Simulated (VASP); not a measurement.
# Si in VASP: notebook

Runs on Si. Level: HSE06. Tasks: single point.

All numbers are computed with VASP 6.6.1; they aren't measurements. Logs are shortened: lines on timing, memory, paths and dates and some standing lists are left out, and cuts for length are marked.

## Step 1: The cell of the first run

The cell holds a slab with vacuum, 2 atoms: a = 3.853 Å, b = 3.853 Å, c = 18.377 Å, α = 90.00°, β = 90.00°, γ = 120.00°.

## Step 2: Single point, HSE06

Contents of POSCAR:

```
Si
1.0
    3.8529725224      0.0000000000      0.0000000000
   -1.9264862612      3.3367720845      0.0000000000
    0.0000000000      0.0000000000     18.3770145044
Si
2
Direct
    0.6666666667      0.3333333333      0.4897422265
    0.3333333333      0.6666666667      0.5102577735
```

Contents of INCAR.step1:

```
  PREC = Accurate
  ENCUT = 520
  EDIFF = 1E-5
  ISMEAR = -1
  SIGMA = 0.05
  LREAL = False
  LASPH = True
  NELM = 100
  ALGO = Normal
  ISIF = 2
  LWAVE = True
  LCHARG = False
  LDIPOL = True
  IDIPOL = 3
  DIPOL = 0.5 0.5 0.500
  NBANDS = 11
  GGA = PE
  EFIELD = -0.1
  LUSENCCL = False
```

Contents of INCAR.step2:

```
  PREC = Accurate
  ENCUT = 520
  EDIFF = 1E-6
  ISMEAR = -1
  SIGMA = 0.05
  LREAL = False
  LASPH = True
  NELM = 100
  ALGO = Normal
  ISIF = 2
  LWAVE = False
  LCHARG = False
  LDIPOL = True
  IDIPOL = 3
  DIPOL = 0.5 0.5 0.500
  GGA = PE
  LHFCALC = True
  HFSCREEN = 0.2079
  PRECFOCK = Normal
  NBANDS = 11
  ISTART = 1
  EFIELD = -0.1
  LUSENCCL = False
```

Contents of KPOINTS:

```
Automatic mesh
0
Gamma
  6 6 1
```

Potentials or basis: VASP PAW PBE potentials, release 64 (Si).

On the command line:

```
cat potpaw_PBE.64/Si/POTCAR > POTCAR
cp INCAR.step1 INCAR
mpirun -np 1 vasp_std > vasp.out
cp INCAR.step2 INCAR
mpirun -np 1 vasp_std > vasp.out
```

OUTCAR:

```text
PREC = Accurate
   ENCUT = 520
   EDIFF = 1E-6
   ISMEAR = -1
   LREAL = False
   LASPH = True
   NELM = 100
   ISIF = 2
   GGA = PE
   LHFCALC = True
   HFSCREEN = 0.2079
   PRECFOCK = Normal
   ISTART = 1

 ion  position               nearest neighbor table
   1  0.667  0.333  0.490-   2 2.26   2 2.26   2 2.26
   2  0.333  0.667  0.510-   1 2.26   1 2.26   1 2.26

  LATTYP: Found a hexagonal cell.
 ALAT       =     3.8529725224
 C/A-ratio  =     4.7695680147

  Lattice vectors:

 A1 = (   3.8529725224,   0.0000000000,   0.0000000000)
 A2 = (  -1.9264862612,   3.3367720845,   0.0000000000)
 A3 = (   0.0000000000,   0.0000000000,  18.3770145044)

Analysis of symmetry for initial positions (statically):
=====================================================================
 Subroutine PRICEL returns:
 Original cell was already a primitive cell.

 Routine SETGRP: Setting up the symmetry group for a
 hexagonal supercell.

 Subroutine GETGRP returns: Found 12 space group operations
 (whereof 12 operations were pure point group operations)
 out of a pool of 24 trial point group operations.

The static configuration has the point symmetry D_3d.

Analysis of symmetry for dynamics (positions and initial velocities):
=====================================================================
 An external electric field (EFIELD) may reduce the allowed symmetry operations
 Subroutine PRICEL returns:
 Original cell was already a primitive cell.

 Routine SETGRP: Setting up the symmetry group for a
 hexagonal supercell.

 Subroutine GETGRP returns: Found  6 space group operations
 (whereof  6 operations were pure point group operations)
 out of a pool of 24 trial point group operations.

The dynamic configuration has the point symmetry C_3v.

 Subroutine INISYM returns: Found  6 space group operations
 (whereof  6 operations are pure point group operations),
 and found     1 'primitive' translations

----------------------------------------------------------------------------------------

                                     Primitive cell

  volume of cell :     236.2639

  direct lattice vectors                    reciprocal lattice vectors
     3.852972522  0.000000000  0.000000000     0.259539873  0.149845416 -0.000000000
    -1.926486261  3.336772085  0.000000000     0.000000000  0.299690831  0.000000000
     0.000000000  0.000000000 18.377014504     0.000000000 -0.000000000  0.054415803

  length of vectors
     3.852972522  3.852972522 18.377014504     0.299690831  0.299690831  0.054415803

  position of ions in fractional coordinates (direct lattice)
     0.666666667  0.333333333  0.489742226
     0.333333333  0.666666667  0.510257774

  ion indices of the primitive-cell ions
   primitive index   ion index
                 1           1
                 2           2

----------------------------------------------------------------------------------------

 KPOINTS: Automatic mesh

Automatic generation of k-mesh.
 Grid dimensions read from file:
 generate k-points for:    6    6    1

 Generating k-lattice:

  Cartesian coordinates                     Fractional coordinates (reciprocal lattice)
     0.043256646  0.024974236 -0.000000000     0.166666667 -0.000000000  0.000000000
     0.000000000  0.049948472  0.000000000     0.000000000  0.166666667  0.000000000
     0.000000000 -0.000000000  0.054415803     0.000000000  0.000000000  1.000000000

  Length of vectors
     0.049948472  0.049948472  0.054415803

  Shift w.r.t. Gamma in fractional coordinates (k-lattice)
     0.000000000  0.000000000  0.000000000

 Subroutine IBZKPT returns following result:
 ===========================================

 Found      7 irreducible k-points:

 Following reciprocal coordinates:
            Coordinates               Weight
  0.000000  0.000000  0.000000      1.000000
  0.166667  0.000000  0.000000      6.000000
  0.333333  0.000000  0.000000      6.000000
  0.500000  0.000000  0.000000      3.000000
  0.166667  0.166667  0.000000      6.000000
  0.333333  0.166667  0.000000     12.000000
  0.333333  0.333333  0.000000      2.000000
   k-points           NKPTS =      7   k-points in BZ     NKDIM =     36   number of bands    NBANDS=     11
   number of dos      NEDOS =    301   number of ions     NIONS =      2
   total plane-waves  NPLWV = 126000
   dimension x,y,z NGX =    30 NGY =   30 NGZ =  140
   dimension x,y,z NGXF=    60 NGYF=   60 NGZF=  280
   ions per type =               2
   NGX,Y,Z   is equivalent  to a cutoff of  12.94, 12.94, 12.66 a.u.
   NGXF,Y,Z  is equivalent  to a cutoff of  25.89, 25.89, 25.33 a.u.
 SYSTEM =  unknown system
   PREC   = accura    normal or accurate (medium, high low for compatibility)
   ISTART =      1    job   : 0-new  1-cont  2-samecut
   ICHARG =      0    charge: 1-file 2-atom 10-const
   ISPIN  =      1    spin polarized calculation?
   LNONCOLLINEAR =      F non collinear calculations
   LSORBIT =      F    spin-orbit coupling
   LASPH  =      T    aspherical Exc in radial PAW
   ENCUT  =  520.0 eV  38.22 Ry    6.18 a.u.   7.16  7.16 34.17*2*pi/ulx,y,z
   NELM   =    100;   NELMIN=  2; NELMDL=  0     # of ELM steps
   EDIFF  = 0.1E-05   stopping-criterion for ELM
   LREAL  =      F    real-space projection
   EDIFFG = 0.1E-04   stopping-criterion for IOM
   NSW    =      0    number of steps for IOM
   IBRION =     -1    ionic relax: 0-MD 1-quasi-New 2-CG
   NFREE  =      0    steps in history (QN), initial steepest desc. (CG)
   ISIF   =      2    stress and relaxation
   ISYM   =      3    0-nonsym 1-usesym 2-fastsym
   POTIM  = 0.5000    time-step for ionic-motion
   TEBEG  =    0.0;   TEEND  =   0.0 temperature during run
   PSTRESS=    0.0 pullay stress
   NELECT =       8.0000    total number of electrons
   NUPDOWN=      -1.0000    fix difference up-down
   EMIN   =  10.00;   EMAX   =-10.00  energy-range for DOS
   EFERMI =   0.00;   METHOD = LEGACY
   ISMEAR =    -1;   SIGMA  =   0.05  broadening in eV -4-tet -1-fermi 0-gaus
   EFERMI_NEDOS =   21; number of points for ismear=-14 and -15
   IALGO  =     38    algorithm
   IMIX   =      1    mixing-type and parameters
     AMIX     =   0.40;   BMIX     =  1.00
     AMIX_MAG =   1.60;   BMIX_MAG =  1.00
  volume/ion in A,a.u.               =     118.13       797.19
  Fermi-wavevector in a.u.,A,eV,Ry     =   0.529630  1.000855  3.816538  0.280508
  Thomas-Fermi vector in A             =   1.551815
   LORBIT       =      0    0 simple, 1 ext, 2 COOP (PROOUT), +10 PAW based schemes
   GGA     = PE    functional components
   LHFCALC =     T    Hartree Fock is set to
   PRECFOCK=normal    Normal, Fast or Accurate (Low or Medium for compatibility)
   ENCUT4O =  -1.0   cutoff for four orbital integrals eV
   NKREDX  =     1    reduce k-point grid by
   NKREDY  =     1    reduce k-point grid by
   NKREDZ  =     1    reduce k-point grid by
   AEXX    =    0.2500 exact exchange contribution
   HFSCREEN=    0.2079 screening length (either q_TF or 0.3 A-1)
   HFSCREENC=   0.2079 screening length for correlation (either q_TF or 0.3 A-1)
   ENCUTFOCK=  -1.0 apply spherical cutoff to Coloumb kernel
   IVDW    =     0    specifies the selected vdW correction
   LEPSILON=     F    determine dielectric tensor
   LRPA    =     F    only Hartree local field effects (RPA)
 non-spin polarized calculation
  energy-cutoff  :      520.00
  volume of cell :      236.26
 maximum number of plane-waves:      6411
 NGX is ok and might be reduce to    30
  NGX = 24; NGY = 24; NGZ =108

 number of electron       8.0000000 magnetization

 dipolmoment           0.000000      0.000000     -0.023293 electrons x Angstroem

 Free energy of the ion-electron system (eV)
  ---------------------------------------------------
  ext. energy  EPLUGINS =         0.00000000
  ---------------------------------------------------
  free energy    TOTEN  =       -11.07434639 eV

  energy without entropy =      -11.06666544  energy(sigma->0) =      -11.07050591

 E-fermi :  -2.8354     XC(G=0):  -1.9654

 val. band max:       -2.8415237342   @ k =   0.3333   0.3333   0.0000
 cond. band min:      -2.8293043972   @ k =   0.3333   0.3333   0.0000
 fundamental gap:      0.0122193370
 Fermi energy:        -2.8354140804

 k-point     1 :       0.0000    0.0000    0.0000
  band No.  band energies     occupation
      1     -15.6297      2.00000
      2      -6.6371      2.00000
      3      -4.7031      2.00000
      4      -4.7031      2.00000
      5      -0.4003      0.00000
      6       0.1336      0.00000
      7       0.5630      0.00000
      8       0.5630      0.00000
      9       1.5976      0.00000
     10       2.0558      0.00000
     11       3.2093      0.00000

 k-point     2 :       0.1667    0.0000    0.0000
  band No.  band energies     occupation
      1     -15.2670      2.00000
      2      -6.7879      2.00000
      3      -6.1269      2.00000
      4      -5.2079      2.00000
      5      -0.3231      0.00000
      6       0.3895      0.00000
      7       1.7443      0.00000
      8       1.8280      0.00000
      9       1.9522      0.00000
     10       2.3904      0.00000
     11       2.7368      0.00000

 k-point     3 :       0.3333    0.0000    0.0000
  band No.  band energies     occupation
      1     -14.2221      2.00000
      2      -9.4990      2.00000
      3      -5.9295      2.00000
      4      -5.1516      2.00000
      5      -1.2248      0.00000
      6      -0.4089      0.00000
      7       1.9439      0.00000
      8       3.1018      0.00000
      9       3.5477      0.00000
     10       4.2212      0.00000
     11       4.7347      0.00000

 k-point     4 :       0.5000    0.0000    0.0000
  band No.  band energies     occupation
      1     -13.1165      2.00000
      2     -11.2377      2.00000
      3      -6.2133      2.00000
      4      -4.0786      2.00000
      5      -2.0285      0.00000
      6      -1.4764      0.00000
      7       3.2091      0.00000
      8       3.9227      0.00000
      9       4.5230      0.00000
     10       4.7566      0.00000
     11       4.9682      0.00000

 k-point     5 :       0.1667    0.1667    0.0000
  band No.  band energies     occupation
      1     -14.5574      2.00000
      2      -8.5784      2.00000
      3      -6.3447      2.00000
      4      -5.4765      2.00000
      5       0.0963      0.00000
      6       0.8645      0.00000
      7       1.2215      0.00000
      8       1.8419      0.00000
      9       2.7220      0.00000
     10       3.1515      0.00000
     11       3.8742      0.00000

 k-point     6 :       0.3333    0.1667    0.0000
  band No.  band energies     occupation
      1     -13.2703      2.00000
      2     -10.7197      2.00000
      3      -7.2508      2.00000
      4      -4.1756      2.00000
      5      -1.6022      0.00000
      6       0.4487      0.00000
      7       2.5111      0.00000
      8       3.0139      0.00000
      9       4.0154      0.00000
     10       4.2752      0.00000
     11       4.7084      0.00000

 k-point     7 :       0.3333    0.3333    0.0000
  band No.  band energies     occupation
      1     -11.9513      2.00000
      2     -11.9476      2.00000
      3      -8.1957      2.00000
      4      -2.8415      1.06102
      5      -2.8293      0.93898
      6       1.5769      0.00000
      7       3.2259      0.00000
      8       3.8499      0.00000
      9       3.8584      0.00000
     10       4.9796      0.00000
     11       5.0006      0.00000

------------------------ aborting loop because EDIFF is reached ----------------------------------------

 vacuum level on the upper side and lower side of the slab       (xc-potential included)         0.734        -0.733

  FORCE on cell =-STRESS in cart. coord.  units (eV):
  Direction    XX          YY          ZZ          XY          YZ          ZX
  --------------------------------------------------------------------------------------
  -------------------------------------------------------------------------------------
  Total       -0.0532920     -0.0532920     -0.0113413      0.0000000      0.0000000     -0.0000000
  in kB       -0.3613891     -0.3613891     -0.0769090      0.0000000      0.0000000     -0.0000000
  external PRESSURE =      -0.2665624 kB  Pullay stress =       0.0000000 kB

 VOLUME and BASIS-vectors are now :
 -----------------------------------------------------------------------------
  energy-cutoff  :      520.00
  volume of cell :      236.26
      direct lattice vectors                 reciprocal lattice vectors
     3.852972522  0.000000000  0.000000000     0.259539873  0.149845416 -0.000000000
    -1.926486261  3.336772085  0.000000000     0.000000000  0.299690831  0.000000000
     0.000000000  0.000000000 18.377014504     0.000000000 -0.000000000  0.054415803

 POSITION                                       TOTAL-FORCE (eV/Angst)
 -----------------------------------------------------------------------------------
      1.92649      1.11226      9.00000         0.000000      0.000000     -0.002669
     -0.00000      2.22451      9.37701        -0.000000     -0.000000      0.002669
 -----------------------------------------------------------------------------------
    total drift:                                0.000000      0.000000     -0.000026

  FREE ENERGIE OF THE ION-ELECTRON SYSTEM (eV)
  ---------------------------------------------------
  free  energy   TOTEN  =       -11.0743463877 eV

  energy  without entropy=      -11.0666654375  energy(sigma->0) =      -11.07050591

 vacuum level on the upper side and lower side of the slab         2.551         1.094
```

It took 4.2 min on 1 × NVIDIA H100 80GB with 1 thread of AMD EPYC 7R13 (Zen 3), shared host; peak memory 1.4 GiB.

What came out:

```yaml
Free_energy: -11.0743 eV
Band_gap_on_the_k_mesh: 0.01 eV, direct
```

Forces on the atoms (eV/Å):
```
Si   0.000  0.000 -0.003
Si   0.000  0.000  0.003
```

Caveat: the PAW data sets were made with another functional, which shifts forces and pressure a little.

## Step 3: Single point, HSE06

POSCAR is that of step 2.

Contents of INCAR.step1:

```
SYSTEM = Si
PREC     = Accurate       ! precision mode
ENCUT    = 520            ! plane-wave cutoff, eV
EDIFF    = 1E-5           ! SCF threshold, eV
ISMEAR   = -1             ! smearing method
SIGMA    = 0.05           ! smearing width, eV
LREAL    = .False.        ! projectors in reciprocal space
LASPH    = .True.         ! aspherical terms in the spheres
NELM     = 80             ! most SCF steps
ALGO     = Normal         ! electronic algorithm
ISIF     = 2              ! what is computed and relaxed
LWAVE    = .True.         ! write WAVECAR
LCHARG   = .False.        ! write CHGCAR
LDIPOL   = .True.       
IDIPOL   = 3            
DIPOL    = 0.5 0.5 0.500
GGA      = PE             ! functional
EFIELD   = 0.1          
NBANDS   = 11             ! bands
LUSENCCL = .False.
```

Contents of INCAR.step2:

```
SYSTEM = Si
PREC     = Accurate       ! precision mode
ENCUT    = 520            ! plane-wave cutoff, eV
EDIFF    = 1E-7           ! SCF threshold, eV
ISMEAR   = -1             ! smearing method
SIGMA    = 0.05           ! smearing width, eV
LREAL    = .False.        ! projectors in reciprocal space
LASPH    = .True.         ! aspherical terms in the spheres
NELM     = 80             ! most SCF steps
ALGO     = Normal         ! electronic algorithm
ISIF     = 2              ! what is computed and relaxed
LWAVE    = .False.        ! write WAVECAR
LCHARG   = .False.        ! write CHGCAR
LDIPOL   = .True.       
IDIPOL   = 3            
DIPOL    = 0.5 0.5 0.500
GGA      = PE             ! functional
LHFCALC  = .True.         ! exact exchange
HFSCREEN = 0.2079         ! screening, 1/A
PRECFOCK = Normal       
ISTART   = 1            
EFIELD   = 0.1          
NBANDS   = 11             ! bands
LUSENCCL = .False.
```

Contents of KPOINTS:

```
regular mesh
0
Gamma
  6 6 1
  0 0 0
```

Potentials or basis: VASP PAW PBE potentials, release 64 (Si).

On the command line:

```
cat potpaw_PBE.64/Si/POTCAR > POTCAR
cp INCAR.step1 INCAR
mpirun -np 1 vasp_std > vasp.out
cp INCAR.step2 INCAR
mpirun -np 1 vasp_std > vasp.out
```

It took 2.6 min on 1 × NVIDIA H100 80GB with 1 thread of AMD EPYC 7R13 (Zen 3), shared host; peak memory 1.3 GiB.

Results (log left out):

| Item | Value |
| --- | --- |
| Free energy | -11.0744 eV |
| Band gap on the k mesh | 0.01 eV, direct |

Forces in eV/Å, atoms in the order of the input:
```
Si   0.000  0.000 -0.003
Si   0.000  0.000  0.003
```

Levels at points of the mesh, in eV from the valence-band top:
| k point | band 1 | band 2 | band 3 | band 4 | band 5 | band 6 | band 7 | band 8 |
| --- | --- | --- | --- | --- | --- | --- | --- | --- |
| (0.00, 0.00, 0.00) | -12.79 | -3.80 | -1.86 | -1.86 | 2.44 | 2.97 | 3.40 | 3.40 |
| (0.50, 0.00, 0.00) | -10.28 | -8.40 | -3.37 | -1.24 | 0.81 | 1.36 | 6.05 | 6.76 |

Caveat: the PAW data sets were made with another functional, which shifts forces and pressure a little.
